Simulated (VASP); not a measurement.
Consider the following.

```
CELL_PARAMETERS angstrom
      3.84013     0.00000     0.00000
     -1.92006     3.32565     0.00000
      0.00000     0.00000     5.04666
ATOMIC_POSITIONS crystal
  H  0.33333 0.66667 0.17650
  H  0.66667 0.33333 0.82350
  H  0.66667 0.33333 0.67650
  H  0.33333 0.66667 0.32350
```

The numbers are results of PBEsol GGA, VASP's PBE PAW potentials (set 64) (plane waves; VASP 6.6.1), not measurements. Run with 300 eV cut-off, 5×5×4 Γ-centred mesh, Gaussian smearing of 0.010 eV, potentials H.

Q: Give the energies of bands 1 to 4 at the high-symmetry points, in eV from the valence-band maximum.

A: 
| band | Γ | M | K | A | L | H |
|---|---|---|---|---|---|---|
| 1 | -1.42 | -0.66 | -0.40 | -0.79 | -0.42 | -0.37 |
| 2 | 0.00 | -0.22 | -0.40 | -0.79 | -0.42 | -0.37 |
| 3 | 9.30 | 10.21 | 10.47 | 10.36 | 9.80 | 10.27 |
| 4 | 11.98 | 11.51 | 12.43 | 10.36 | 9.80 | 10.27 |

The gap is direct, 9.30 eV, from the valence maximum at Γ to the conduction minimum at Γ.

The structure comes from a computed database's H2 entry (P6_3/mmc); how it stands against other phases isn't given here. The cell was not relaxed at this level.
